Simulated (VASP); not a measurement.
Computed with PBE GGA, VASP's PBE PAW potentials (set 64) (plane waves; VASP).

VASP input:

### INCAR
```
SYSTEM = Ga31MgAs32
PREC = Normal
ENCUT = 400
EDIFF = 1E-5
NELM = 100
ALGO = Fast
LREAL = Auto
LASPH = .TRUE.
ISMEAR = 0
SIGMA = 0.05
GGA = PE
LMAXMIX = 4
LWAVE = .FALSE.
LCHARG = .FALSE.
NELMIN = 4
ISYM = 0
NELECT = 257.0
ISPIN = 2
NUPDOWN = 1
MAGMOM = 64*0.0156
LORBIT = 10
IBRION = 2
ISIF = 2
NSW = 60
EDIFFG = -0.03
```

KPOINTS:
```
kpoints
0
Gamma
  1 1 1
```

File POSCAR:
```
Ga31MgAs32
1
   11.5222104212    -0.0000000000    -0.0000000000
   -0.0000000000    11.5222104212     0.0000000000
    0.0000000000     0.0000000000    11.5222104212
Ga As Mg
31 32 1
Direct
  0.5000000000   0.0000000000   0.0000000000
  0.7500000000   0.2500000000   0.0000000000
  0.7500000000   0.0000000000   0.2500000000
  0.0000000000   0.0000000000   0.0000000000
  0.2500000000   0.2500000000   0.0000000000
  0.5000000000   0.5000000000   0.0000000000
  0.7500000000   0.7500000000   0.0000000000
  0.2500000000   0.0000000000   0.2500000000
  0.5000000000   0.2500000000   0.2500000000
  0.7500000000   0.5000000000   0.2500000000
  0.5000000000   0.0000000000   0.5000000000
  0.7500000000   0.2500000000   0.5000000000
  0.7500000000   0.0000000000   0.7500000000
  0.0000000000   0.5000000000   0.0000000000
  0.2500000000   0.7500000000   0.0000000000
  0.0000000000   0.2500000000   0.2500000000
  0.2500000000   0.5000000000   0.2500000000
  0.5000000000   0.7500000000   0.2500000000
  0.0000000000   0.0000000000   0.5000000000
  0.2500000000   0.2500000000   0.5000000000
  0.7500000000   0.7500000000   0.5000000000
  0.2500000000   0.0000000000   0.7500000000
  0.5000000000   0.2500000000   0.7500000000
  0.7500000000   0.5000000000   0.7500000000
  0.0000000000   0.7500000000   0.2500000000
  0.0000000000   0.5000000000   0.5000000000
  0.2500000000   0.7500000000   0.5000000000
  0.0000000000   0.2500000000   0.7500000000
  0.2500000000   0.5000000000   0.7500000000
  0.5000000000   0.7500000000   0.7500000000
  0.0000000000   0.7500000000   0.7500000000
  0.6250000000   0.1250000000   0.1250000000
  0.8750000000   0.3750000000   0.1250000000
  0.8750000000   0.1250000000   0.3750000000
  0.1250000000   0.1250000000   0.1250000000
  0.3750000000   0.3750000000   0.1250000000
  0.6250000000   0.6250000000   0.1250000000
  0.8750000000   0.8750000000   0.1250000000
  0.3750000000   0.1250000000   0.3750000000
  0.6254130000   0.3791350000   0.3785160000
  0.8750000000   0.6250000000   0.3750000000
  0.6250000000   0.1250000000   0.6250000000
  0.8750000000   0.3750000000   0.6250000000
  0.8750000000   0.1250000000   0.8750000000
  0.1250000000   0.6250000000   0.1250000000
  0.3750000000   0.8750000000   0.1250000000
  0.1250000000   0.3750000000   0.3750000000
  0.3759360000   0.6266890000   0.3753570000
  0.6250000000   0.8750000000   0.3750000000
  0.1250000000   0.1250000000   0.6250000000
  0.3760740000   0.3791450000   0.6264650000
  0.6228940000   0.6213760000   0.6265390000
  0.8750000000   0.8750000000   0.6250000000
  0.3750000000   0.1250000000   0.8750000000
  0.6250000000   0.3750000000   0.8750000000
  0.8750000000   0.6250000000   0.8750000000
  0.1250000000   0.8750000000   0.3750000000
  0.1250000000   0.6250000000   0.6250000000
  0.3750000000   0.8750000000   0.6250000000
  0.1250000000   0.3750000000   0.8750000000
  0.3750000000   0.6250000000   0.8750000000
  0.6250000000   0.8750000000   0.8750000000
  0.1250000000   0.8750000000   0.8750000000
  0.4995300000   0.4975620000   0.5034130000
```

POTCAR, in this order: Ga As Mg (PBE.64 set). Program: vasp_gam.

The resulting files:

OSZICAR:
```
       N       E                     dE             d eps       ncg     rms          rms(c)
DAV:   1     0.155716431375E+04    0.15572E+04   -0.92868E+04   644   0.112E+03
DAV:   2    -0.648702995790E+02   -0.16220E+04   -0.15393E+04   846   0.202E+02
DAV:   3    -0.253345381483E+03   -0.18848E+03   -0.18469E+03   760   0.723E+01
DAV:   4    -0.259115299015E+03   -0.57699E+01   -0.57161E+01   744   0.133E+01
DAV:   5    -0.259257428967E+03   -0.14213E+00   -0.14169E+00   776   0.202E+00    0.209E+01
RMM:   6    -0.253245036396E+03    0.60124E+01   -0.89293E+00   644   0.410E+00    0.122E+01
RMM:   7    -0.252495477091E+03    0.74956E+00   -0.12440E+01   644   0.472E+00    0.324E+00
RMM:   8    -0.252354912937E+03    0.14056E+00   -0.91360E-01   645   0.201E+00    0.179E+00
RMM:   9    -0.252372853393E+03   -0.17940E-01   -0.46394E-01   644   0.106E+00    0.651E-01
RMM:  10    -0.252353582910E+03    0.19270E-01   -0.76313E-02   651   0.465E-01    0.220E-01
RMM:  11    -0.252359074914E+03   -0.54920E-02   -0.23243E-02   654   0.237E-01    0.187E-01
RMM:  12    -0.252357973900E+03    0.11010E-02   -0.50701E-03   644   0.122E-01    0.353E-02
RMM:  13    -0.252358173369E+03   -0.19947E-03   -0.21715E-03   648   0.640E-02    0.525E-02
RMM:  14    -0.252358130932E+03    0.42436E-04   -0.24382E-04   657   0.291E-02    0.264E-02
RMM:  15    -0.252358118980E+03    0.11952E-04   -0.15354E-04   649   0.180E-02    0.538E-03
RMM:  16    -0.252358123293E+03   -0.43125E-05   -0.36538E-05   452   0.839E-03
   1 F= -.25235812E+03 E0= -.25235728E+03  d E =-.252358E+03  mag=     1.0000
       N       E                     dE             d eps       ncg     rms          rms(c)
DAV:   1    -0.252551975518E+03   -0.19386E+00   -0.75876E+00   696   0.425E+00    0.883E-01
RMM:   2    -0.252584466906E+03   -0.32491E-01   -0.42008E-01   644   0.994E-01    0.273E-01
RMM:   3    -0.252587430494E+03   -0.29636E-02   -0.55733E-02   655   0.373E-01    0.178E-01
RMM:   4    -0.252587148487E+03    0.28201E-03   -0.13051E-02   647   0.161E-01    0.730E-02
RMM:   5    -0.252587428207E+03   -0.27972E-03   -0.28037E-03   701   0.728E-02    0.520E-02
RMM:   6    -0.252587444618E+03   -0.16411E-04   -0.33134E-04   641   0.282E-02    0.353E-02
RMM:   7    -0.252587459642E+03   -0.15024E-04   -0.13045E-04   607   0.182E-02    0.915E-03
RMM:   8    -0.252587458923E+03    0.71864E-06   -0.25783E-05   431   0.815E-03
   2 F= -.25258746E+03 E0= -.25258676E+03  d E =-.229336E+00  mag=     1.0000
       N       E                     dE             d eps       ncg     rms          rms(c)
DAV:   1    -0.252606249294E+03   -0.18790E-01   -0.17134E+00   662   0.207E+00    0.397E-01
RMM:   2    -0.252613613585E+03   -0.73643E-02   -0.94955E-02   644   0.488E-01    0.130E-01
RMM:   3    -0.252614327183E+03   -0.71360E-03   -0.12840E-02   656   0.183E-01    0.814E-02
RMM:   4    -0.252614292709E+03    0.34474E-04   -0.28911E-03   647   0.778E-02    0.362E-02
RMM:   5    -0.252614356925E+03   -0.64216E-04   -0.64122E-04   695   0.355E-02    0.259E-02
RMM:   6    -0.252614360956E+03   -0.40313E-05   -0.74638E-05   490   0.139E-02
   3 F= -.25261436E+03 E0= -.25261364E+03  d E =-.256238E+00  mag=     1.0000
       N       E                     dE             d eps       ncg     rms          rms(c)
DAV:   1    -0.252630096535E+03   -0.15740E-01   -0.61027E-01   700   0.142E+00    0.270E-01
RMM:   2    -0.252633051528E+03   -0.29550E-02   -0.40251E-02   644   0.353E-01    0.842E-02
RMM:   3    -0.252633508199E+03   -0.45667E-03   -0.62258E-03   660   0.142E-01    0.534E-02
RMM:   4    -0.252633532860E+03   -0.24661E-04   -0.10695E-03   655   0.575E-02    0.249E-02
RMM:   5    -0.252633554900E+03   -0.22040E-04   -0.24325E-04   685   0.265E-02    0.135E-02
RMM:   6    -0.252633557655E+03   -0.27551E-05   -0.33146E-05   455   0.106E-02
   4 F= -.25263356E+03 E0= -.25263286E+03  d E =-.191967E-01  mag=     1.0000
       N       E                     dE             d eps       ncg     rms          rms(c)
DAV:   1    -0.252635414855E+03   -0.18600E-02   -0.18780E-01   752   0.787E-01    0.150E-01
RMM:   2    -0.252636316572E+03   -0.90172E-03   -0.12371E-02   644   0.195E-01    0.465E-02
RMM:   3    -0.252636459085E+03   -0.14251E-03   -0.19487E-03   662   0.789E-02    0.295E-02
RMM:   4    -0.252636467595E+03   -0.85099E-05   -0.32637E-04   652   0.320E-02    0.135E-02
RMM:   5    -0.252636474795E+03   -0.71996E-05   -0.76454E-05   540   0.150E-02
   5 F= -.25263647E+03 E0= -.25263578E+03  d E =-.221138E-01  mag=     1.0000
       N       E                     dE             d eps       ncg     rms          rms(c)
DAV:   1    -0.252641790886E+03   -0.53233E-02   -0.13093E-01   677   0.658E-01    0.113E-01
RMM:   2    -0.252642322826E+03   -0.53194E-03   -0.67913E-03   644   0.149E-01    0.405E-02
RMM:   3    -0.252642421119E+03   -0.98293E-04   -0.10671E-03   672   0.605E-02    0.256E-02
RMM:   4    -0.252642421443E+03   -0.32408E-06   -0.16047E-04   643   0.238E-02    0.986E-03
RMM:   5    -0.252642425968E+03   -0.45250E-05   -0.40393E-05   473   0.113E-02
   6 F= -.25264243E+03 E0= -.25264173E+03  d E =-.595117E-02  mag=     1.0000
       N       E                     dE             d eps       ncg     rms          rms(c)
DAV:   1    -0.252644447967E+03   -0.20265E-02   -0.48711E-01   661   0.127E+00    0.217E-01
RMM:   2    -0.252646447604E+03   -0.19996E-02   -0.25457E-02   644   0.288E-01    0.779E-02
RMM:   3    -0.252646822257E+03   -0.37465E-03   -0.40246E-03   673   0.117E-01    0.501E-02
RMM:   4    -0.252646821915E+03    0.34191E-06   -0.59514E-04   647   0.459E-02    0.199E-02
RMM:   5    -0.252646839055E+03   -0.17140E-04   -0.16216E-04   631   0.222E-02    0.991E-03
RMM:   6    -0.252646841163E+03   -0.21078E-05   -0.31020E-05   444   0.956E-03
   7 F= -.25264684E+03 E0= -.25264614E+03  d E =-.103664E-01  mag=     1.0000
       N       E                     dE             d eps       ncg     rms          rms(c)
DAV:   1    -0.252649446045E+03   -0.26070E-02   -0.16776E-01   663   0.770E-01    0.132E-01
RMM:   2    -0.252650108869E+03   -0.66282E-03   -0.82974E-03   644   0.171E-01    0.472E-02
RMM:   3    -0.252650225395E+03   -0.11653E-03   -0.13379E-03   673   0.692E-02    0.289E-02
RMM:   4    -0.252650232086E+03   -0.66908E-05   -0.20300E-04   644   0.273E-02    0.116E-02
RMM:   5    -0.252650236757E+03   -0.46706E-05   -0.45737E-05   477   0.127E-02
   8 F= -.25265024E+03 E0= -.25264954E+03  d E =-.339559E-02  mag=     1.0000
       N       E                     dE             d eps       ncg     rms          rms(c)
DAV:   1    -0.252650372139E+03   -0.14005E-03   -0.25361E-02   726   0.299E-01    0.508E-02
RMM:   2    -0.252650476815E+03   -0.10468E-03   -0.12756E-03   644   0.669E-02    0.188E-02
RMM:   3    -0.252650496963E+03   -0.20148E-04   -0.21474E-04   664   0.274E-02    0.121E-02
RMM:   4    -0.252650498277E+03   -0.13148E-05   -0.30949E-05   440   0.108E-02
   9 F= -.25265050E+03 E0= -.25264980E+03  d E =-.365711E-02  mag=     1.0000
       N       E                     dE             d eps       ncg     rms          rms(c)
DAV:   1    -0.252651377396E+03   -0.88043E-03   -0.54896E-02   676   0.439E-01    0.799E-02
RMM:   2    -0.252651653449E+03   -0.27605E-03   -0.35405E-03   644   0.109E-01    0.275E-02
RMM:   3    -0.252651709833E+03   -0.56385E-04   -0.61046E-04   678   0.446E-02    0.183E-02
RMM:   4    -0.252651709112E+03    0.72123E-06   -0.77599E-05   607   0.171E-02
  10 F= -.25265171E+03 E0= -.25265100E+03  d E =-.121083E-02  mag=     1.0000
```

### OUTCAR
```
------------------------ aborting loop because EDIFF is reached ----------------------------------------
  FORCE on cell =-STRESS in cart. coord.  units (eV):
  Direction    XX          YY          ZZ          XY          YZ          ZX
  --------------------------------------------------------------------------------------
  Total       26.4535246     26.4009583     26.4315115      0.0180435     -0.0235255     -0.0116634
  in kB       27.7068224     27.6517656     27.6837663      0.0188984     -0.0246401     -0.0122160
  external PRESSURE =      27.6807848 kB  Pullay stress =       0.0000000 kB
  volume of cell :     1529.70
      direct lattice vectors                 reciprocal lattice vectors
    11.522210421  0.000000000  0.000000000     0.086788903  0.000000000  0.000000000
     0.000000000 11.522210421  0.000000000     0.000000000  0.086788903  0.000000000
     0.000000000  0.000000000 11.522210421     0.000000000  0.000000000  0.086788903
  FREE ENERGIE OF THE ION-ELECTRON SYSTEM (eV)
  ---------------------------------------------------
  free  energy   TOTEN  =      -252.6517091122 eV

  energy  without entropy=     -252.6502887947  energy(sigma->0) =     -252.65099895

 total charge

# of ion       s       p       d       tot
------------------------------------------
    1        1.074   1.167   0.131   2.371
    2        1.075   1.141   0.126   2.342
    3        1.075   1.141   0.126   2.342
    4        1.079   1.135   0.125   2.339
    5        1.075   1.141   0.126   2.342
    6        1.080   1.140   0.126   2.346
    7        1.075   1.141   0.126   2.342
    8        1.075   1.141   0.126   2.342
    9        1.074   1.150   0.129   2.353
   10        1.074   1.150   0.129   2.353
   11        1.080   1.141   0.126   2.347
   12        1.074   1.149   0.129   2.352
   13        1.075   1.141   0.126   2.342
   14        1.074   1.167   0.131   2.371
   15        1.075   1.141   0.126   2.342
   16        1.075   1.141   0.126   2.342
   17        1.074   1.150   0.129   2.353
   18        1.074   1.149   0.129   2.353
   19        1.074   1.167   0.131   2.371
   20        1.074   1.149   0.129   2.353
   21        1.074   1.149   0.129   2.352
   22        1.075   1.141   0.126   2.342
   23        1.074   1.149   0.129   2.352
   24        1.074   1.149   0.129   2.352
   25        1.075   1.141   0.126   2.342
   26        1.080   1.141   0.126   2.346
   27        1.074   1.149   0.129   2.352
   28        1.075   1.141   0.126   2.341
   29        1.074   1.149   0.129   2.352
   30        1.074   1.148   0.129   2.351
   31        1.075   1.141   0.126   2.342
   32        1.207   1.601   0.025   2.832
   33        1.207   1.601   0.025   2.832
   34        1.207   1.600   0.024   2.832
   35        1.210   1.595   0.024   2.829
   36        1.210   1.592   0.024   2.826
   37        1.210   1.592   0.024   2.825
   38        1.210   1.595   0.024   2.829
   39        1.210   1.592   0.024   2.826
   40        1.203   1.640   0.021   2.864
   41        1.210   1.592   0.024   2.826
   42        1.210   1.591   0.024   2.825
   43        1.210   1.591   0.024   2.825
   44        1.210   1.595   0.024   2.829
   45        1.207   1.600   0.024   2.832
   46        1.207   1.600   0.024   2.832
   47        1.210   1.592   0.024   2.826
   48        1.203   1.640   0.021   2.864
   49        1.210   1.592   0.024   2.826
   50        1.207   1.600   0.024   2.832
   51        1.203   1.640   0.021   2.863
   52        1.203   1.639   0.021   2.863
   53        1.207   1.601   0.025   2.832
   54        1.207   1.600   0.024   2.832
   55        1.210   1.591   0.024   2.825
   56        1.207   1.600   0.024   2.832
   57        1.207   1.600   0.024   2.832
   58        1.210   1.591   0.024   2.825
   59        1.210   1.591   0.024   2.825
   60        1.207   1.600   0.024   2.832
   61        1.210   1.591   0.024   2.825
   62        1.207   1.600   0.024   2.832
   63        1.210   1.595   0.024   2.829
   64        0.186   0.165   0.032   0.383
--------------------------------------------------
tot         72.173  86.945   4.746 163.865

 magnetization (x)

# of ion       s       p       d       tot
------------------------------------------
    1        0.007   0.000  -0.000   0.007
    2        0.015   0.001  -0.000   0.016
    3        0.015   0.001  -0.000   0.016
    4        0.022   0.002  -0.000   0.023
    5        0.015   0.001  -0.000   0.016
    6        0.022   0.002  -0.000   0.023
    7        0.015   0.001  -0.000   0.016
    8        0.015   0.001  -0.000   0.016
    9        0.014   0.001  -0.000   0.015
   10        0.014   0.001  -0.000   0.015
   11        0.022   0.002  -0.000   0.023
   12        0.014   0.001  -0.000   0.015
   13        0.015   0.001  -0.000   0.016
   14        0.007   0.000  -0.000   0.007
   15        0.015   0.001  -0.000   0.016
   16        0.015   0.001  -0.000   0.016
   17        0.014   0.001  -0.000   0.015
...
```
(Selected blocks of OUTCAR.)

File CONTCAR:
```
Ga31MgAs32
   1.00000000000000
    11.5222104212000005    0.0000000000000000    0.0000000000000000
     0.0000000000000000   11.5222104212000005    0.0000000000000000
     0.0000000000000000    0.0000000000000000   11.5222104212000005
  Ga              As              Mg
    31    32     1
Direct
     0.5000025754783654    0.0001997291878190    0.0003161593538725
     0.7494834280958643    0.2503533317154647    0.9995503293877490
     0.7494709933862547    0.9992032186480864    0.2507589150082594
     0.0000052670342519    0.0000066642614915    0.9999939852583495
     0.2507384092986153    0.2506061541498317    0.0010342745943110
     0.4999845912034697    0.4999612269833797    0.0002245388869948
     0.7494009756032215    0.7494699656228729    0.0007662203420773
     0.2506823437174678    0.0010695356900711    0.2507277243178705
     0.5029934056267027    0.2497861434904566    0.2498112936097212
     0.7505644789048649    0.4973087748461915    0.2496769181252471
     0.5000008841776169    0.0000938180870313    0.5000002503190705
     0.7505497079539186    0.2496067219628118    0.4971985813085090
     0.7493713230374960    0.0008460403102958    0.7493927318953953
     0.9998892649244420    0.5000040061200777    0.0004617804747027
     0.2504589951911723    0.7496357607154900    0.9995586418363146
     0.0009112236113241    0.2506624623278562    0.2506959390104035
     0.2496181079895904    0.5029674237761950    0.2496112367622615
     0.4972585537707135    0.7506025629859373    0.2495350864991298
     0.9998106360176426    0.9999646704404263    0.5000599955938441
     0.2494913326016180    0.2495722430156175    0.5029360874280171
     0.7503646551018641    0.7503703270398075    0.5029835163665446
     0.2506118171709873    0.9992432136794855    0.7494620076179908
     0.4971287225496385    0.2495150906849436    0.7506241409956317
     0.7507295741254504    0.5025938736623951    0.7509404386385865
     0.9992904703693839    0.7496019155780880    0.2507271986148184
     0.0000820716608744    0.4999871418770878    0.4999928284678368
     0.2495146335586984    0.7506406782823429    0.4971809027438396
     0.9993558763057780    0.2504502073887197    0.7494932689160346
     0.2489865766316893    0.4974918235115140    0.7510952455765589
     0.5028040811761278    0.7506577721127139    0.7507937020544023
     0.0006479329989968    0.7496002206522664    0.7493437058649884
     0.6252269865988911    0.1240801396486261    0.1243262960515392
     0.8758951426156590    0.3747443612993901    0.1242598491427812
     0.8760244419613130    0.1240966206072689    0.3747963504648571
     0.1251953658664077    0.1251966871157119    0.1252177537628099
     0.3753441061593937    0.3753134100327661    0.1259793551004239
     0.6247768407854657    0.6247558106955846    0.1258244102327892
     0.8748427264572378    0.8748614167005638    0.1252155402778872
     0.3753734114429214    0.1260124965345836    0.3754249621959202
     0.6287600348013943    0.3716040232174880    0.3715830938458354
     0.8742904248699340    0.6247991834373380    0.3753603922022806
     0.6246991800835539    0.1258614209194317    0.6247129840337775
     0.8743427866691094    0.3752593338295970    0.6248071635502079
     0.8748180905572677    0.1251621784707541    0.8748650150291263
     0.1240313753932320    0.6253081364039320    0.1242348992428497
     0.3747489625570498    0.8761209348486242    0.1242171730992562
     0.1258954550342267    0.3753367908656035    0.3753166772149363
     0.3713674821249366    0.6287950573983013    0.3713318257919126
     0.6247329252785953    0.8742424581998099    0.3753750762297056
     0.1239807767096753    0.1239090774959454    0.6252288486049105
     0.3707749844963393    0.3712638884809722    0.6293272007905699
     0.6288485607594995    0.6286708701681140    0.6291484802737433
     0.8758162672135545    0.8760010613392000    0.6252466375575769
     0.3747625059528342    0.1239926938268519    0.8761502495618396
     0.6247467651473755    0.3751521123995580    0.8744647132788881
     0.8761326655179117    0.6253096559142645    0.8761431806892348
     0.1240454826236069    0.8761690556964234    0.3747949036653402
     0.1256902322744703    0.6248531712613932    0.6247459405972897
     0.3753371023647437    0.8742815722897177    0.6247648498163698
     0.1238192656607828    0.3746927708471708    0.8764412215884924
     0.3752164650226541    0.6248436181558957    0.8745009546317156
     0.6252479102918342    0.8762122035394828    0.8761535864092302
     0.1251624590583592    0.8748538141104345    0.8748507257090828
     0.4996969083756782    0.5000782554424300    0.5005320434874927
```

File OUTCAR:
```
 val. band max:        2.5467383023   @ k =   0.0000   0.0000   0.0000

 cond. band min:       2.5766184370   @ k =   0.0000   0.0000   0.0000


 Fermi energy:         2.8150596488

 spin component 1

 k-point     1 :       0.0000    0.0000    0.0000
  band No.  band energies     occupation
      1      -9.9620      1.00000
      2      -9.1871      1.00000
      3      -9.1869      1.00000
      4      -9.1624      1.00000
      5      -9.1617      1.00000
      6      -9.1607      1.00000
      7      -9.0524      1.00000
      8      -8.5790      1.00000
      9      -8.5786      1.00000
     10      -8.5645      1.00000
     11      -8.5638      1.00000
     12      -8.5629      1.00000
     13      -8.5612      1.00000
     14      -8.5605      1.00000
     15      -8.5594      1.00000
     16      -8.5452      1.00000
     17      -8.5444      1.00000
     18      -8.5435      1.00000
     19      -8.5260      1.00000
     20      -8.4139      1.00000
     21      -8.4121      1.00000
     22      -8.4102      1.00000
     23      -8.0861      1.00000
     24      -7.8257      1.00000
     25      -7.8251      1.00000
     26      -7.8240      1.00000
     27      -7.7817      1.00000
     28      -7.7811      1.00000
     29      -7.7800      1.00000
     30      -7.6581      1.00000
     31      -7.6553      1.00000
     32      -7.6534      1.00000
     33      -4.2375      1.00000
     34      -4.2372      1.00000
     35      -4.2271      1.00000
     36      -4.0746      1.00000
     37      -4.0742      1.00000
     38      -4.0616      1.00000
     39      -4.0614      1.00000
     40      -4.0609      1.00000
     41      -4.0103      1.00000
     42      -3.9982      1.00000
     43      -3.9973      1.00000
     44      -3.9969      1.00000
     45      -3.6406      1.00000
     46      -3.1675      1.00000
     47      -3.1672      1.00000
     48      -3.1667      1.00000
     49      -3.1571      1.00000
...
```

The cell is charged, with a uniform compensating background. The supercell is sampled at Γ alone, which is coarse: total energies, pressure and levels can be off, energies of defects by several tenths of an eV.

The cell is a supercell with a defect, built from GaAs (zinc blende): Mg_Ga, charge -2. Mg_Ga is a single acceptor, already full at charge -1. The second added electron sits in the conduction band of GaAs, with its moment spread over the whole cell, so this is not a localised -2 state of the defect. The "val. band max" in OUTCAR is the level of this electron, not the top of the valence band.
